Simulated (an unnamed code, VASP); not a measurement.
## Cross-check of Te2Mo between VASP and the unnamed code

One calculation is typed for both programs; each brings its own data sets. How far apart do they land? The cell is taken from a series of runs on this material, whose earlier steps may have relaxed, scaled, displaced or heated it; both programs get it as it stands.

Main program and level: unnamed code; plane waves, with VASP 6.6.1 beside it; PBEsol.

### Step 1. Starting point

The cell holds 3 atoms: 1 Mo and 2 Te. Its edges and angles: a = 3.386 Å, b = 3.465 Å, c = 31.000 Å, α = 90.0°, β = 90.0°, γ = 119.3°. Vacuum lies along c.

Coordinates:

```
Mo Te
1.0
     3.38625    0.00000    0.00000
    -1.69312    3.02327    0.00000
     0.00000    0.00000   31.00000
Mo Te
1 2
Direct
  0.33495 0.66991 0.32258
  0.66586 0.33171 0.38142
  0.66586 0.33171 0.26375
```

### Step 2. VASP: zone-centre phonons, PBEsol, pair 1

Second derivatives magnify differences that forces hide, and they need a tight electronic threshold.

Lines of VASP's logs that name or quote its potential files are left out.

Input file INCAR:

```
SYSTEM = Te2Mo
PREC = Accurate
ENCUT = 500
EDIFF = 1E-08
NELM = 120
ISMEAR = 0
SIGMA = 0.01
LREAL = .FALSE.
ALGO = Normal
GGA = PS
NBANDS = 19
LASPH = .TRUE.
LORBIT = 11
LWAVE = .FALSE.
LCHARG = .FALSE.
ISIF = 2
IBRION = 8
GGA_COMPAT = .FALSE.
EFERMI = MIDGAP
NELMDL = -8
KPAR = 2
```

Input file POSCAR:

```
Te2Mo
1.0
    3.3862468046      0.0000000000      0.0000000000
   -1.6931234023      3.0232739756      0.0000000000
    0.0000000000      0.0000000000     31.0000000000
Mo Te
1 2
Direct
    0.3349540071      0.6699080143      0.3225806452
    0.6658563298      0.3317126596      0.3814153900
    0.6658563298      0.3317126596      0.2637459003
```

Input file KPOINTS:

```
Automatic mesh
0
Gamma
9 9 1
0 0 0
```

Potentials, in the order of the species: Mo_sv and Te (PBE family, release 64).

Launch:

```sh
mpirun -np 2 vasp_std
```

Numbers of over 12 decimals in the logs are rounded to 6 here.

Log:

```text
[banner, memory and clock lines left out]
running    2 mpi-ranks, on    1 nodes
 distrk:  each k-point on    1 cores,    2 groups
 distr:  one band on    1 cores,    1 groups

 POSCAR found type information on POSCAR MoTe
 POSCAR found :  2 types and       3 ions
|                                                                             |
|               ----> ADVICE to this user running VASP <----                  |
|                                                                             |
|     You enforced a specific xc type in the INCAR file but a different       |
|     [... a line on the potential file left out ...]
|     I HOPE YOU KNOW WHAT YOU ARE DOING!                                     |
|                                                                             |

 LDA part: xc-table for (Slater+PW92), standard interpolation
 POSCAR, INCAR and KPOINTS ok, starting setup
 FFT: planning ... GRIDC
 FFT: planning ... GRID_SOFT
 FFT: planning ... GRID
 WAVECAR not read
 entering main loop
       N       E                     dE             d eps       ncg     rms          rms(c)
DAV:   1     0.130556971183E+03    0.13056E+03   -0.11971E+04  1350   0.963E+02
DAV:   2    -0.983851886592E+01   -0.14040E+03   -0.13806E+03  1348   0.193E+02
DAV:   3    -0.201562955935E+02   -0.10318E+02   -0.10252E+02  1377   0.469E+01
DAV:   4    -0.203443506853E+02   -0.18806E+00   -0.18771E+00  1369   0.652E+00
DAV:   5    -0.203463468773E+02   -0.19962E-02   -0.19960E-02  1263   0.756E-01
DAV:   6    -0.203464061958E+02   -0.59319E-04   -0.59318E-04  1419   0.105E-01
DAV:   7    -0.203464068910E+02   -0.69519E-06   -0.69499E-06  1264   0.116E-02
DAV:   8    -0.203464069131E+02   -0.22075E-07   -0.21732E-07  1424   0.154E-03    0.172E+01
DAV:   9    -0.198370470119E+02    0.50936E+00   -0.36073E+00  1019   0.115E+01    0.627E+00
DAV:  10    -0.198271787876E+02    0.98682E-02   -0.38104E+00  1009   0.912E+00    0.442E+00
DAV:  11    -0.195867295790E+02    0.24045E+00   -0.12468E+00   995   0.577E+00    0.155E+00
DAV:  12    -0.195903510424E+02   -0.36215E-02   -0.92532E-02  1169   0.162E+00    0.974E-01
DAV:  13    -0.195828200837E+02    0.75310E-02   -0.37775E-02  1075   0.115E+00    0.196E-01
DAV:  14    -0.195828355746E+02   -0.15491E-04   -0.13345E-03  1167   0.214E-01    0.111E-01
[...]
DAV:  23    -0.195838018507E+02   -0.61547E-05   -0.20196E-07  1211   0.232E-03    0.872E-04
DAV:  24    -0.195838059075E+02   -0.40569E-05   -0.77473E-08  1016   0.809E-04    0.970E-04
DAV:  25    -0.195838075689E+02   -0.16614E-05   -0.31260E-08  1027   0.698E-04    0.146E-04
DAV:  26    -0.195838086607E+02   -0.10918E-05   -0.99932E-09   893   0.340E-04    0.369E-04
DAV:  27    -0.195838092196E+02   -0.55891E-06   -0.11532E-09   970   0.184E-04    0.221E-04
DAV:  28    -0.195838093561E+02   -0.13648E-06    0.24272E-09   827   0.862E-05    0.121E-04
DAV:  29    -0.195838094343E+02   -0.78174E-07    0.18034E-09   762   0.162E-04    0.749E-05
DAV:  30    -0.195838094425E+02   -0.81709E-08    0.28779E-09   644   0.371E-05
   1 F= -.19583809E+02 E0= -.19583809E+02  d E =0.000000E+00
 Linear response reoptimize wavefunctions to high precision
DAV:   1    -0.195838094492E+02   -0.67412E-08    0.28909E-09   694   0.302E-05
DAV:   2    -0.195838094493E+02   -0.65484E-10    0.29177E-09   634   0.706E-06
DAV:   3    -0.195838094493E+02   -0.54570E-10    0.29151E-09   604   0.289E-06
 Linear response DOF=           6
 Linear response progress:
  Degree of freedom:   1/  6
       N       E                     dE             d eps       ncg     rms          rms(c)
RMM:   1    -0.773236132845E+00   -0.77324E+00    0.42908E+00  1672   0.208E+01
RMM:   2    -0.572727247682E+00    0.20051E+00   -0.30679E-01  2369   0.364E+00    0.132E-01
RMM:   3    -0.572891293258E+00   -0.16405E-03   -0.65620E-03  2991   0.519E-01    0.671E-02
RMM:   4    -0.572132323151E+00    0.75897E-03   -0.56646E-04  3418   0.145E-01    0.274E-02
RMM:   5    -0.571946758818E+00    0.18556E-03   -0.81402E-05  3479   0.438E-02    0.492E-03
RMM:   6    -0.571993087514E+00   -0.46329E-04   -0.87024E-05  3382   0.149E-02    0.211E-03
[...]
RMM:   8    -0.572015528467E+00   -0.11289E-04   -0.93840E-05  3357   0.310E-03    0.869E-04
RMM:   9    -0.572021611846E+00   -0.60834E-05   -0.38553E-05  3362   0.159E-03    0.107E-04
RMM:  10    -0.572022133278E+00   -0.52143E-06   -0.20107E-05  3694   0.770E-04    0.504E-05
RMM:  11    -0.572022303278E+00   -0.17000E-06   -0.10021E-05  3724   0.403E-04    0.324E-05
RMM:  12    -0.572022596493E+00   -0.29321E-06   -0.61430E-06  3538   0.232E-04    0.125E-05
RMM:  13    -0.572022735829E+00   -0.13934E-06   -0.29069E-06  3669   0.137E-04    0.841E-06
RMM:  14    -0.572023006421E+00   -0.27059E-06   -0.17930E-06  3392   0.999E-05    0.364E-06
RMM:  15    -0.572022941105E+00    0.65316E-07   -0.82138E-07  3309   0.611E-05    0.222E-06
RMM:  16    -0.572022955707E+00   -0.14602E-07   -0.52600E-07  3487   0.431E-05    0.219E-06
RMM:  17    -0.572022968811E+00   -0.13104E-07   -0.31887E-07  3026   0.334E-05    0.221E-06
RMM:  18    -0.572022974111E+00   -0.53000E-08   -0.16017E-07  2532   0.276E-05    0.229E-06
 first order change of Fermi-energy  -0.32929E-03
 force on displaced ion       1 direction 1 : -14.878  -0.006   0.000
 Linear response progress:
  Degree of freedom:   2/  6
[...]
RMM:   4    -0.729263612238E+00    0.66813E-03   -0.56579E-04  1889   0.117E-01    0.483E-02
RMM:   5    -0.728796046579E+00    0.46757E-03   -0.50005E-05  1784   0.405E-02    0.155E-02
RMM:   6    -0.728795069567E+00    0.97701E-06   -0.54705E-05  1878   0.145E-02    0.394E-03
RMM:   7    -0.728816966674E+00   -0.21897E-04   -0.16554E-05  1749   0.564E-03    0.276E-03
RMM:   8    -0.728816182934E+00    0.78374E-06   -0.10427E-05  2067   0.142E-03    0.232E-03
RMM:   9    -0.728809798332E+00    0.63846E-05   -0.57918E-08  1723   0.112E-03    0.703E-04
RMM:  10    -0.728809321589E+00    0.47674E-06    0.47506E-07  1752   0.693E-04    0.260E-04
RMM:  11    -0.728810145859E+00   -0.82427E-06   -0.31655E-07  1833   0.237E-04    0.234E-04
RMM:  12    -0.728811213941E+00   -0.10681E-05   -0.16519E-08  1741   0.311E-04    0.622E-05
RMM:  13    -0.728811621460E+00   -0.40752E-06    0.53208E-07  1842   0.261E-04    0.155E-04
RMM:  14    -0.728811087889E+00    0.53357E-06    0.55923E-07  1747   0.131E-04    0.624E-05
RMM:  15    -0.728810883889E+00    0.20400E-06    0.20914E-07  1888   0.753E-05    0.996E-06
RMM:  16    -0.728810836548E+00    0.47341E-07    0.13969E-07  1874   0.615E-05    0.216E-05
RMM:  17    -0.728810945033E+00   -0.10848E-06    0.51191E-08  1796   0.445E-05    0.828E-06
RMM:  18    -0.728810968121E+00   -0.23089E-07   -0.44273E-08  1891   0.324E-05    0.340E-06
RMM:  19    -0.728810942833E+00    0.25289E-07   -0.66655E-08  1795   0.329E-05    0.111E-06
RMM:  20    -0.728810951195E+00   -0.83624E-08   -0.72996E-08  1760   0.222E-05    0.211E-06
 first order change of Fermi-energy  -0.26565E-03
 force on displaced ion       1 direction 3 :  -0.000   0.003 -22.694
 Linear response progress:
  Degree of freedom:   4/  6
       N       E                     dE             d eps       ncg     rms          rms(c)
RMM:   1    -0.389348197107E-01   -0.38935E-01   -0.12398E-02  3837   0.937E-01
RMM:   2    -0.355822809522E-01    0.33525E-02   -0.38850E-03  2656   0.299E-01    0.742E-02
RMM:   3    -0.356339600639E-01   -0.51679E-04   -0.26394E-04  2672   0.736E-02    0.419E-02
RMM:   4    -0.356373613349E-01   -0.34013E-05   -0.24415E-05  2750   0.228E-02    0.252E-02
RMM:   5    -0.356448782372E-01   -0.75169E-05   -0.78881E-06  2595   0.153E-02    0.278E-03
RMM:   6    -0.356381627417E-01    0.67155E-05   -0.66111E-07  2838   0.382E-03    0.781E-04
RMM:   7    -0.356357995762E-01    0.23632E-05   -0.18699E-07  2897   0.114E-03    0.578E-04
RMM:   8    -0.356354495856E-01    0.34999E-06    0.18108E-08  2721   0.320E-04    0.401E-04
RMM:   9    -0.356351422741E-01    0.30731E-06   -0.92191E-08  2681   0.187E-04    0.427E-05
RMM:  10    -0.356351594367E-01   -0.17163E-07    0.73689E-09  3016   0.599E-05    0.214E-05
RMM:  11    -0.356351490137E-01    0.10423E-07    0.10575E-08  2887   0.212E-05    0.662E-06
RMM:  12    -0.356351463200E-01    0.26937E-08    0.14549E-09  2885   0.956E-06    0.119E-06
 first order change of Fermi-energy  -0.12824E-03
 force on displaced ion       2 direction 1 :  -7.035  -0.003   0.001
 Linear response progress:
  Degree of freedom:   5/  6
       N       E                     dE             d eps       ncg     rms          rms(c)
RMM:   1    -0.399839342531E-01   -0.39984E-01   -0.10368E-02  2326   0.948E-01
RMM:   2    -0.365560317091E-01    0.34279E-02   -0.40560E-03  1619   0.303E-01    0.748E-02
RMM:   3    -0.366054571209E-01   -0.49425E-04   -0.26831E-04  1611   0.756E-02    0.430E-02
RMM:   4    -0.366092129811E-01   -0.37559E-05   -0.12123E-05  1679   0.237E-02    0.258E-02
RMM:   5    -0.366209269769E-01   -0.11714E-04   -0.14503E-05  1559   0.176E-02    0.773E-03
RMM:   6    -0.366174779976E-01    0.34490E-05    0.36659E-06  1515   0.832E-03    0.209E-03
RMM:   7    -0.366119916009E-01    0.54864E-05   -0.10708E-08  1735   0.273E-03    0.614E-04
RMM:   8    -0.366109013844E-01    0.10902E-05   -0.16410E-08  1752   0.515E-04    0.522E-04
RMM:   9    -0.366107308609E-01    0.17052E-06   -0.47301E-08  1697   0.198E-04    0.105E-04
RMM:  10    -0.366106027184E-01    0.12814E-06   -0.17962E-08  1753   0.688E-05    0.151E-05
RMM:  11    -0.366105731999E-01    0.29518E-07    0.48646E-09  1748   0.198E-05    0.100E-05
RMM:  12    -0.366105650233E-01    0.81766E-08    0.23341E-10  1616   0.132E-05    0.265E-06
 first order change of Fermi-energy   0.17013E+00
 force on displaced ion       2 direction 2 :  -0.000  -6.918   0.288
 Linear response progress:
  Degree of freedom:   6/  6
       N       E                     dE             d eps       ncg     rms          rms(c)
RMM:   1    -0.933764349198E-01   -0.93376E-01    0.22754E-02  2342   0.113E+00
RMM:   2    -0.887435301698E-01    0.46329E-02   -0.60602E-03  1650   0.350E-01    0.200E-01
RMM:   3    -0.886435434447E-01    0.99987E-04   -0.10087E-03  1513   0.176E-01    0.192E-01
RMM:   4    -0.885822024962E-01    0.61341E-04   -0.15369E-04  1489   0.739E-02    0.128E-01
RMM:   5    -0.886416065865E-01   -0.59404E-04   -0.95902E-05  1472   0.624E-02    0.111E-01
RMM:   6    -0.886085107489E-01    0.33096E-04   -0.11261E-04  1490   0.636E-02    0.992E-03
RMM:   7    -0.886119802206E-01   -0.34695E-05   -0.86409E-06  1720   0.163E-02    0.930E-03
RMM:   8    -0.886116189465E-01    0.36127E-06   -0.11403E-06  1721   0.379E-03    0.135E-02
RMM:   9    -0.886149701662E-01   -0.33512E-05   -0.51232E-07  1549   0.542E-03    0.515E-03
RMM:  10    -0.886162330635E-01   -0.12629E-05   -0.18181E-07  1635   0.126E-03    0.405E-03
RMM:  11    -0.886184178007E-01   -0.21847E-05   -0.10643E-07  1621   0.496E-04    0.257E-03
RMM:  12    -0.886226942012E-01   -0.42764E-05   -0.62799E-08  1609   0.675E-04    0.782E-04
RMM:  13    -0.886236380473E-01   -0.94385E-06   -0.72877E-08  1690   0.382E-04    0.219E-04
RMM:  14    -0.886248407193E-01   -0.12027E-05   -0.17973E-07  1837   0.336E-04    0.394E-04
RMM:  15    -0.886250828669E-01   -0.24215E-06   -0.15394E-07  1695   0.135E-04    0.321E-04
RMM:  16    -0.886252392824E-01   -0.15642E-06   -0.10263E-07  1767   0.170E-04    0.114E-04
RMM:  17    -0.886252296558E-01    0.96266E-08   -0.17370E-07  1759   0.801E-05    0.110E-05
RMM:  18    -0.886252542290E-01   -0.24573E-07   -0.15244E-07  1816   0.409E-05    0.303E-05
RMM:  19    -0.886252871481E-01   -0.32919E-07   -0.39280E-08  1744   0.321E-05    0.314E-05
RMM:  20    -0.886252938880E-01   -0.67399E-08   -0.22211E-08  1701   0.225E-05    0.178E-05
 first order change of Fermi-energy   0.52961E+00
 force on displaced ion       2 direction 3 :  -0.000   0.289 -12.791
 Linear response finished
```

Parts of OUTCAR (step 2):

```text
ion  position               nearest neighbor table
   1  0.335  0.670  0.323-   2 2.69   2 2.69   3 2.69   3 2.69   2 2.71   3 2.71
   2  0.666  0.332  0.381-   1 2.69   1 2.69   1 2.71   3 3.65
   3  0.666  0.332  0.264-   1 2.69   1 2.69   1 2.71   2 3.65

  LATTYP: Found a base centered orthorhombic cell.
 ALAT       =     3.3862468046
 B/A-ratio  =     1.7856193893
 C/A-ratio  =     9.1546782585

 Subroutine GETGRP returns: Found  4 space group operations
 (whereof  2 operations were pure point group operations)

The static configuration has the point symmetry C_1h.
 The point group associated with its full space group is C_2v.

 Found     25 irreducible k-points:

   k-points           NKPTS =     25   k-points in BZ     NKDIM =     25   number of bands    NBANDS=     19

   dimension x,y,z NGX =    28 NGY =   28 NGZ =  240
   dimension x,y,z NGXF=    56 NGYF=   56 NGZF=  480

   ENCUT  =  500.0 eV  36.75 Ry    6.06 a.u.   6.17  6.32 56.52*2*pi/ulx,y,z

   NELECT =      26.0000    total number of electrons

 k-points in reciprocal lattice and weights: Automatic mesh
   0.00000000  0.00000000  0.00000000       0.012
   0.11111111  0.00000000  0.00000000       0.049
   0.22222222  0.00000000  0.00000000       0.049
   0.33333333  0.00000000  0.00000000       0.049
   0.44444444  0.00000000  0.00000000       0.049
   0.00000000  0.11111111  0.00000000       0.025
   0.11111111  0.11111111  0.00000000       0.049
   0.22222222  0.11111111  0.00000000       0.049
   0.33333333  0.11111111  0.00000000       0.049
[...]
0.00000000  0.44444444  0.00000000       0.025
   0.11111111  0.44444444  0.00000000       0.025

 average (electrostatic) potential at core
       1 -82.9243       2 -95.7392       3 -95.7392

  Total        2.0708019      0.4037859      0.1019201      0.0000000      0.0000000      0.0000000
  in kB       10.4542129      2.0384679      0.5145321      0.0000000      0.0000000      0.0000000
  external PRESSURE =       4.3357376 kB  Pullay stress =       0.0000000 kB

  energy-cutoff  :      500.00
  volume of cell :      317.36
      direct lattice vectors                 reciprocal lattice vectors
     3.386246805  0.000000000  0.000000000     0.295312202  0.165383622  0.000000000
    -1.693123402  3.023273976  0.000000000     0.000000000  0.330767244  0.000000000
     0.000000000  0.000000000 31.000000000     0.000000000  0.000000000  0.032258065

 POSITION                                       TOTAL-FORCE (eV/Angst)
 -----------------------------------------------------------------------------------
     -0.00000      2.02532     10.00000         0.000000      0.000756      0.000000
      1.69312      1.00286     11.82388        -0.000000     -0.000378      0.030463
      1.69312      1.00286      8.17612        -0.000000     -0.000378     -0.030463
 -----------------------------------------------------------------------------------
    total drift:                                0.000000      0.000170      0.000005

 Eigenvectors and eigenvalues of the dynamical matrix
 ----------------------------------------------------

   1 f  =    8.920559 THz    56.049524 2PiTHz  297.557814 cm-1    36.892450 meV
             X         Y         Z           dx          dy          dz
     -0.000000  2.025315 10.000000     0.000000    0.000000    0.852323
      1.693123  1.002858 11.823877    -0.000000    0.012337   -0.369622
      1.693123  1.002858  8.176123    -0.000000   -0.012337   -0.369622

   2 f  =    7.221631 THz    45.374846 2PiTHz  240.887680 cm-1    29.866252 meV
             X         Y         Z           dx          dy          dz
     -0.000000  2.025315 10.000000     0.852477   -0.000000   -0.000000
      1.693123  1.002858 11.823877    -0.369651    0.000000   -0.000000
      1.693123  1.002858  8.176123    -0.369651    0.000000    0.000000

   3 f  =    7.140351 THz    44.864150 2PiTHz  238.176478 cm-1    29.530106 meV
             X         Y         Z           dx          dy          dz
     -0.000000  2.025315 10.000000     0.000000    0.851833   -0.000000
      1.693123  1.002858 11.823877    -0.000000   -0.369308    0.028315
      1.693123  1.002858  8.176123    -0.000000   -0.369308   -0.028315

   4 f  =    5.216976 THz    32.779229 2PiTHz  174.019601 cm-1    21.575671 meV
             X         Y         Z           dx          dy          dz
     -0.000000  2.025315 10.000000    -0.000000   -0.034034   -0.000000
      1.693123  1.002858 11.823877     0.000000    0.014919    0.706540
      1.693123  1.002858  8.176123    -0.000000    0.014919   -0.706540

   5 f  =    3.563063 THz    22.387385 2PiTHz  118.850986 cm-1    14.735638 meV
             X         Y         Z           dx          dy          dz
     -0.000000  2.025315 10.000000     0.000000   -0.000000   -0.000000
      1.693123  1.002858 11.823877    -0.707107    0.000000   -0.000000
      1.693123  1.002858  8.176123     0.707107   -0.000000    0.000000

   6 f  =    3.544409 THz    22.270176 2PiTHz  118.228747 cm-1    14.658490 meV
             X         Y         Z           dx          dy          dz
     -0.000000  2.025315 10.000000    -0.000000    0.000000    0.014910
      1.693123  1.002858 11.823877    -0.000000   -0.706999   -0.006408
      1.693123  1.002858  8.176123     0.000000    0.706999   -0.006408

   7 f/i=    0.000479 THz     0.003007 2PiTHz    0.015964 cm-1     0.001979 meV
             X         Y         Z           dx          dy          dz
     -0.000000  2.025315 10.000000     0.522765    0.000000    0.000000
      1.693123  1.002858 11.823877     0.602792    0.000000    0.000000
      1.693123  1.002858  8.176123     0.602792    0.000000    0.000000

   8 f/i=    0.001026 THz     0.006446 2PiTHz    0.034220 cm-1     0.004243 meV
             X         Y         Z           dx          dy          dz
     -0.000000  2.025315 10.000000    -0.000000    0.522707    0.000000
      1.693123  1.002858 11.823877    -0.000000    0.602817   -0.000139
      1.693123  1.002858  8.176123    -0.000000    0.602817    0.000139

   9 f/i=    0.001029 THz     0.006467 2PiTHz    0.034331 cm-1     0.004257 meV
             X         Y         Z           dx          dy          dz
     -0.000000  2.025315 10.000000    -0.000000   -0.000000    0.522803
      1.693123  1.002858 11.823877    -0.000000    0.000050    0.602776
      1.693123  1.002858  8.176123    -0.000000   -0.000050    0.602776

 ELASTIC MODULI CONTR FROM IONIC RELAXATION (kBar)
 Direction    XX          YY          ZZ          XY          YZ          ZX
 --------------------------------------------------------------------------------
 XX         -80.1862    -55.1513   -176.9385     -0.0000      0.0000      0.0000
 YY         -55.1513    -85.8886   -186.0305     -0.0000      0.0000     -0.0000
 ZZ        -176.9385   -186.0305   -476.7368     -0.0000      0.0000      0.0000
 XY          -0.0000     -0.0000     -0.0000    -16.2221      0.0000      0.0000
 YZ           0.0000      0.0000      0.0000      0.0000   -231.0800      0.0000
 ZX           0.0000     -0.0000      0.0000      0.0000      0.0000   -180.8380
 --------------------------------------------------------------------------------
```

[end of part 1 of 3]

[Lines on the potential files, build, host, timing and source positions are cut from VASP's logs without a mark.]

[Logs are printed without paths, hosts, clocks, repeated set-up lines and the standing remarks that a program may print on its own settings, such as how far it seeks lower states.]

[Hosts, paths, dates, database ids (printed as entryN), source tags and the programs' standing remarks are cut or masked in the printed files.]

[VASP runs that did not converge can be left out without a line of their own.]
